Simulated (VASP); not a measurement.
# The low-index faces of Al

Aim: compare the low-index faces of Al at one level of theory.

Main program and level: VASP 6.6.1; PBEsol; plane waves and PAW (Al).

## Step 1: The starting structure

Symmetry: Fm-3m, No. 225, cubic system. The conventional cell has a = 4.050 Å, b = 4.050 Å, c = 4.050 Å, α = 90.00°, β = 90.00°, γ = 90.00°. Nearest to Al lie 12 Al at 2.86 Å.

As a file:

```cif
data_structure
_symmetry_space_group_name_H-M 'P 1'
_symmetry_Int_Tables_number 1
_cell_length_a 2.8638
_cell_length_b 2.8638
_cell_length_c 2.8638
_cell_angle_alpha 60.000
_cell_angle_beta 60.000
_cell_angle_gamma 60.000
_cell_volume 16.61
loop_
_atom_site_label
_atom_site_type_symbol
_atom_site_fract_x
_atom_site_fract_y
_atom_site_fract_z
_atom_site_occupancy
Al1 Al 0.00000 0.00000 0.00000 1
```

## Step 2: The bulk reference, job relaxation, k-mesh 16×16×16

The bulk crystal is relaxed first, so that the slabs are cut at this functional's lattice.

The input, INCAR:

```
SYSTEM = Al
PREC = Accurate
ENCUT = 420
EDIFF = 1E-06
NELM = 120
ISMEAR = 1
SIGMA = 0.15
LREAL = .FALSE.
ALGO = Normal
GGA = PS
NBANDS = 7
LORBIT = 11
LWAVE = .FALSE.
LCHARG = .FALSE.
KPAR = 4
IBRION = 2
NSW = 30
ISIF = 3
EDIFFG = -0.01
POTIM = 0.4
```

The input, POSCAR:

```
Al
1.0
    0.0000000000      2.0250000000      2.0250000000
    2.0250000000      0.0000000000      2.0250000000
    2.0250000000      2.0250000000      0.0000000000
Al
1
Direct
    0.0000000000      0.0000000000      0.0000000000
```

The input, KPOINTS:

```
Automatic mesh
0
Gamma
16 16 16
0 0 0
```

Potentials, in the order of the species: Al (PBE family, release 64).

Command:

```sh
mpirun -np 4 vasp_std
```

What it wrote:

```text
[banner, memory and clock lines left out]
running    4 mpi-ranks, on    1 nodes
 distrk:  each k-point on    1 cores,    4 groups
 distr:  one band on    1 cores,    1 groups

 POSCAR found type information on POSCAR Al
 POSCAR found :  1 types and       1 ions
|                                                                             |
|               ----> ADVICE to this user running VASP <----                  |
|                                                                             |
|     You enforced a specific xc type in the INCAR file but a different       |
|     [... a line on the potential file left out ...]
|     I HOPE YOU KNOW WHAT YOU ARE DOING!                                     |
|                                                                             |

 LDA part: xc-table for (Slater+PW92), standard interpolation
 POSCAR, INCAR and KPOINTS ok, starting setup
 FFT: planning ... GRIDC
 FFT: planning ... GRID_SOFT
 FFT: planning ... GRID
 WAVECAR not read
 entering main loop
       N       E                     dE             d eps       ncg     rms          rms(c)
DAV:   1    -0.305255338119E+01   -0.30526E+01   -0.72880E+02  2100   0.187E+02
DAV:   2    -0.411617812233E+01   -0.10636E+01   -0.10389E+01  2772   0.182E+01
DAV:   3    -0.412311070134E+01   -0.69326E-02   -0.69277E-02  2898   0.155E+00
DAV:   4    -0.412312341877E+01   -0.12717E-04   -0.12716E-04  3038   0.539E-02
DAV:   5    -0.412312342496E+01   -0.61869E-08   -0.71024E-08  2849   0.107E-03    0.138E+00
DAV:   6    -0.410616278012E+01    0.16961E-01   -0.22762E-03  2667   0.224E-01    0.786E-01
DAV:   7    -0.409470730048E+01    0.11455E-01   -0.62244E-03  2618   0.358E-01    0.166E-01
DAV:   8    -0.409469255200E+01    0.14748E-04   -0.22433E-05  3080   0.358E-02    0.928E-03
DAV:   9    -0.409469180137E+01    0.75063E-06   -0.38760E-07  2772   0.311E-03
   1 F= -.40946918E+01 E0= -.40949072E+01  d E =-.409469E+01
 curvature:   0.00 expect dE= 0.000E+00 dE for cont linesearch  0.000E+00
 trial: gam= 0.00000 g(F)=  0.154E-63 g(S)=  0.520E-02 ort = 0.000E+00 (trialstep = 0.100E+01)
 search vector abs. value=  0.520E-02
 bond charge predicted
       N       E                     dE             d eps       ncg     rms          rms(c)
DAV:   1    -0.409771307297E+01   -0.30205E-02   -0.30665E-02  2520   0.791E-01    0.142E-01
DAV:   2    -0.409756447868E+01    0.14859E-03   -0.17053E-04  2730   0.101E-01    0.539E-02
DAV:   3    -0.409746725057E+01    0.97228E-04   -0.35854E-05  2611   0.250E-02    0.168E-02
DAV:   4    -0.409746232612E+01    0.49245E-05   -0.29979E-06  2961   0.738E-03    0.114E-02
DAV:   5    -0.409746234346E+01   -0.17343E-07   -0.17187E-08  1358   0.965E-04
   2 F= -.40974623E+01 E0= -.40976683E+01  d E =-.277054E-02
 trial-energy change:   -0.002771  1 .order   -0.002727   -0.005203   -0.000250
 step:   1.0477(harm=  1.0504)  dis= 0.00000  next Energy=    -4.097468 (dE=-0.278E-02)
 bond charge predicted
       N       E                     dE             d eps       ncg     rms          rms(c)
DAV:   1    -0.409746903602E+01   -0.67099E-05   -0.68796E-05  2555   0.376E-02    0.675E-03
DAV:   2    -0.409746880823E+01    0.22778E-06   -0.36984E-07  1960   0.480E-03
   3 F= -.40974688E+01 E0= -.40976729E+01  d E =-.277701E-02
 curvature:  -0.52 expect dE=-0.598E-07 dE for cont linesearch -0.598E-07
 trial: gam=-0.00466 g(F)=  0.564E-64 g(S)=  0.114E-06 ort = 0.244E-04 (trialstep = 0.101E+01)
 search vector abs. value=  0.103E-09
 reached required accuracy - stopping structural energy minimisation
```

Wall time 4.6 s (4 MPI ranks of Intel Xeon Platinum 8259CL at 2.50GHz (Skylake/Cascade Lake), shared host); peak memory 0.5 GiB; 16 s of CPU time.

The logs omit lines about the potential files and the build; timing stands in the text.

OUTCAR, selected parts (step 2):

```text
ion  position               nearest neighbor table
   1  0.000  0.000  0.000-

  LATTYP: Found a face centered cubic cell.
 ALAT       =     4.0500000000

 Subroutine GETGRP returns: Found 48 space group operations
 (whereof 48 operations were pure point group operations)

The static configuration has the point symmetry O_h .

 Found    145 irreducible k-points:

   k-points           NKPTS =    145   k-points in BZ     NKDIM =    145   number of bands    NBANDS=      7

   dimension x,y,z NGX =    20 NGY =   20 NGZ =   20
   dimension x,y,z NGXF=    40 NGYF=   40 NGZF=   40

   ENCUT  =  420.0 eV  30.87 Ry    5.56 a.u.   4.79  4.79  4.79*2*pi/ulx,y,z

   NELECT =       3.0000    total number of electrons

 k-points in reciprocal lattice and weights: Automatic mesh
   0.00000000  0.00000000  0.00000000       0.000
   0.06250000  0.00000000  0.00000000       0.002
   0.12500000  0.00000000  0.00000000       0.002
   0.18750000  0.00000000  0.00000000       0.002
   0.25000000  0.00000000  0.00000000       0.002
   0.31250000  0.00000000  0.00000000       0.002
   0.37500000  0.00000000  0.00000000       0.002
   0.43750000  0.00000000  0.00000000       0.002
   0.50000000  0.00000000  0.00000000       0.001
[...]
-0.31250000  0.50000000  0.18750000       0.003
  -0.25000000  0.50000000  0.25000000       0.001

 average (electrostatic) potential at core
       1 -72.0868

 E-fermi :   8.1856

 k-point     1 :       0.0000    0.0000    0.0000
  band No.  band energies     occupation
      1      -3.1113      2.00000
      2      20.8556      0.00000
      3      20.8556      0.00000
      4      20.8556      0.00000
      5      22.4936      0.00000
      6      22.4936      0.00000
    ...

 k-point     2 :       0.0625    0.0000    0.0000
  band No.  band energies     occupation
      1      -3.0038      2.00000
      2      19.0839      0.00000
      3      20.5015      0.00000
      4      20.5015      0.00000
      5      23.0157      0.00000
      6      23.0157      0.00000
    ...

 k-point     3 :       0.1250    0.0000    0.0000
  band No.  band energies     occupation
      1      -2.6817      2.00000
      2      16.5483      0.00000
      3      19.9436      0.00000
      4      19.9436      0.00000
      5      23.0582      0.00000
      6      24.0203      0.00000
    ...

  Total       -0.0009934     -0.0009934     -0.0009934      0.0000000      0.0000000     -0.0000000
  in kB       -0.0983481     -0.0983481     -0.0983481      0.0000000      0.0000000     -0.0000000
  external PRESSURE =      -0.0983481 kB  Pullay stress =       0.0000000 kB

  energy-cutoff  :      420.00
  volume of cell :       16.18
      direct lattice vectors                 reciprocal lattice vectors
    -0.000000000  2.007641036  2.007641036    -0.249048506  0.249048506  0.249048506
     2.007641036 -0.000000000  2.007641036     0.249048506 -0.249048506  0.249048506
     2.007641036  2.007641036  0.000000000     0.249048506  0.249048506 -0.249048506

 POSITION                                       TOTAL-FORCE (eV/Angst)
 -----------------------------------------------------------------------------------
      0.00000      0.00000      0.00000         0.000000      0.000000      0.000000
 -----------------------------------------------------------------------------------
    total drift:                                0.000000      0.000000     -0.000000

  FREE ENERGIE OF THE ION-ELECTRON SYSTEM (eV)
  ---------------------------------------------------
  free  energy   TOTEN  =        -4.0974688082 eV

  energy  without entropy=       -4.0980811725  energy(sigma->0) =       -4.09767293

 reached required accuracy - stopping structural energy minimisation

 total charge
# of ion       s       p       d       tot
------------------------------------------
    1        0.429   0.347   0.000   0.775

[... 3 further parts left out ...]
```

CONTCAR:

```
Al
   1.00000000000000
    -0.0000000000000000    2.0076410358819672    2.0076410358819672
     2.0076410358819672   -0.0000000000000000    2.0076410358819672
     2.0076410358819672    2.0076410358819672    0.0000000000000000
  Al
     1
Direct
     0.0000000000000000    0.0000000000000000    0.0000000000000000
```

This run has no spin polarisation. Its electron count is odd, so without a moment it is a metal by construction. The PAW data sets were made with PBE, which is usual practice but a small mismatch for other functionals. The run keeps the 48 symmetry operations of its start, so it cannot find a distortion of lower symmetry.

Relaxation path:

```
step  energy less that of the first step (eV)  largest force (eV/Å)  pressure (GPa)  volume (Å³)
   1                                   0.0000                0.0000           -2.05        16.61
   2                                  -0.0028                0.0000           -0.10        16.20
   3                                  -0.0028                0.0000           -0.01        16.18
```

```
conventional cell, symmetrised  before  after  change
                         a (Å)   4.050  4.015  -0.9 %
                         b (Å)   4.050  4.015  -0.9 %
                         c (Å)   4.050  4.015  -0.9 %
              volume (Å³/atom)   16.61  16.18  -2.5 %
```

The relaxed structure:

```cif
data_structure
_symmetry_space_group_name_H-M 'P 1'
_symmetry_Int_Tables_number 1
_cell_length_a 2.8392
_cell_length_b 2.8392
_cell_length_c 2.8392
_cell_angle_alpha 60.000
_cell_angle_beta 60.000
_cell_angle_gamma 60.000
_cell_volume 16.18
loop_
_atom_site_label
_atom_site_type_symbol
_atom_site_fract_x
_atom_site_fract_y
_atom_site_fract_z
_atom_site_occupancy
Al1 Al 0.00000 0.00000 0.00000 1
```

Numbers from this step:

* electronic cycles: 16
* electrons: 3
* free energy (TOTEN): -4.097 eV
* energy at zero smearing: -4.098 eV
* Fermi energy: 8.186 eV
* metallic: yes

The run ended after 3 ionic steps, 0.003 eV below its first step, once forces and stress met EDIFFG = -0.01.

Energy at zero smearing: -4.09767 eV.

## Step 3: The bulk reference, job self-consistent run, k-mesh 20×20×20

The input, INCAR:

```
SYSTEM = Al
PREC = Normal
ENCUT = 320
EDIFF = 1E-06
NELM = 120
ISMEAR = 1
SIGMA = 0.15
LREAL = .FALSE.
ALGO = Fast
GGA = PS
NBANDS = 7
LORBIT = 11
LWAVE = .FALSE.
LCHARG = .FALSE.
KPAR = 4
```

The input, POSCAR:

```
Al
1.0
    0.0000000000      2.0076410359      2.0076410359
    2.0076410359      0.0000000000      2.0076410359
    2.0076410359      2.0076410359      0.0000000000
Al
1
Direct
    0.0000000000      0.0000000000      0.0000000000
```

The input, KPOINTS:

```
Automatic mesh
0
Gamma
20 20 20
0 0 0
```

Command:

```sh
mpirun -np 4 vasp_std
```

What it wrote:

```text
[banner, memory and clock lines left out]
running    4 mpi-ranks, on    1 nodes
 distrk:  each k-point on    1 cores,    4 groups
 distr:  one band on    1 cores,    1 groups

 POSCAR found type information on POSCAR Al
 POSCAR found :  1 types and       1 ions
 [... a notice as in an earlier step ...]

 LDA part: xc-table for (Slater+PW92), standard interpolation
 POSCAR, INCAR and KPOINTS ok, starting setup
 FFT: planning ... GRIDC
 FFT: planning ... GRID_SOFT
 FFT: planning ... GRID
 WAVECAR not read
 entering main loop
       N       E                     dE             d eps       ncg     rms          rms(c)
DAV:   1    -0.335365794173E+01   -0.33537E+01   -0.66027E+02  4270   0.141E+02
DAV:   2    -0.411461392551E+01   -0.76096E+00   -0.74474E+00  5152   0.156E+01
DAV:   3    -0.411774326201E+01   -0.31293E-02   -0.31271E-02  4627   0.966E-01
DAV:   4    -0.411774705585E+01   -0.37938E-05   -0.37942E-05  5621   0.301E-02
DAV:   5    -0.411774705724E+01   -0.13966E-08   -0.14222E-08  4753   0.426E-04    0.147E+00
RMM:   6    -0.410045720359E+01    0.17290E-01   -0.14200E-03  3609   0.199E-01    0.848E-01
RMM:   7    -0.408873426113E+01    0.11723E-01   -0.42680E-03  4257   0.334E-01    0.139E-01
RMM:   8    -0.408875190208E+01   -0.17641E-04   -0.26094E-04  3970   0.105E-01    0.378E-02
RMM:   9    -0.408875554057E+01   -0.36385E-05   -0.32710E-05  4061   0.393E-02    0.123E-02
RMM:  10    -0.408875408779E+01    0.14528E-05   -0.53321E-06  4100   0.150E-02    0.704E-03
RMM:  11    -0.408875395990E+01    0.12788E-06   -0.89939E-07  3411   0.621E-03
   1 F= -.40887540E+01 E0= -.40886513E+01  d E =-.307921E-03
```

It took 1.8 s on 4 MPI ranks; peak memory 0.41 GiB.

OUTCAR, selected parts (step 3):

```text
  LATTYP: Found a face centered cubic cell.
 ALAT       =     4.0152820718

The static configuration has the point symmetry O_h .

 Found    256 irreducible k-points:

   k-points           NKPTS =    256   k-points in BZ     NKDIM =    256   number of bands    NBANDS=      7

   dimension x,y,z NGX =    12 NGY =   12 NGZ =   12
   dimension x,y,z NGXF=    24 NGYF=   24 NGZF=   24

   ENCUT  =  320.0 eV  23.52 Ry    4.85 a.u.   4.14  4.14  4.14*2*pi/ulx,y,z

   NELECT =       3.0000    total number of electrons

 E-fermi :   8.2112

 k-point     1 :       0.0000    0.0000    0.0000
  band No.  band energies     occupation
      1      -3.1108      2.00000
      2      20.8903      0.00000
      3      20.8903      0.00000
      4      20.8903      0.00000
      5      22.4950      0.00000
      6      22.4950      0.00000
    ...

 k-point     2 :       0.0500    0.0000    0.0000
  band No.  band energies     occupation
      1      -3.0420      2.00000
      2      19.5842      0.00000
      3      20.6367      0.00000
      4      20.6367      0.00000
      5      22.8561      0.00000
      6      22.8561      0.00000
    ...

  Total       -0.0083280     -0.0083280     -0.0083280     -0.0000000     -0.0000000     -0.0000000
  in kB       -0.8244515     -0.8244515     -0.8244515     -0.0000000     -0.0000000     -0.0000000
  external PRESSURE =      -0.8244515 kB  Pullay stress =       0.0000000 kB

  energy-cutoff  :      320.00
  volume of cell :       16.18
      direct lattice vectors                 reciprocal lattice vectors
     0.000000000  2.007641036  2.007641036    -0.249048506  0.249048506  0.249048506
     2.007641036  0.000000000  2.007641036     0.249048506 -0.249048506  0.249048506
     2.007641036  2.007641036  0.000000000     0.249048506  0.249048506 -0.249048506

 POSITION                                       TOTAL-FORCE (eV/Angst)
 -----------------------------------------------------------------------------------
      0.00000      0.00000      0.00000         0.000000      0.000000      0.000000
 -----------------------------------------------------------------------------------
    total drift:                                0.000000     -0.000000     -0.000000

  FREE ENERGIE OF THE ION-ELECTRON SYSTEM (eV)
  ---------------------------------------------------
  free  energy   TOTEN  =        -4.0887539599 eV

  energy  without entropy=       -4.0884460387  energy(sigma->0) =       -4.08865132

 total charge
# of ion       s       p       d       tot
------------------------------------------
    1        0.429   0.350   0.000   0.778

[... 2 parts as in an earlier step ...]

[... 6 further parts left out ...]
```

This step gave:

```
electronic cycles       : 11
free energy (TOTEN)     : -4.089 eV
energy at zero smearing : -4.089 eV
Fermi energy            : 8.211 eV
```

Energy at zero smearing: -4.08865 eV.

The run ends at a pressure of -0.08 GPa.

(Continued in part 2 of 4.)

[Lines on the potential files, build, host, timing and source positions are cut from VASP's logs without a mark.]

[Logs are printed without paths, hosts, clocks, repeated set-up lines and the standing remarks that a program may print on its own settings, such as how far it seeks lower states.]

[Hosts, paths, dates, database ids (printed as entryN), source tags and the programs' standing remarks are cut or masked in the printed files.]

[Runs that stopped without an error message from VASP are left out.]

[In band tables of VASP the shares of atoms and orbitals are scaled to a sum of 1 inside the atoms' spheres.]
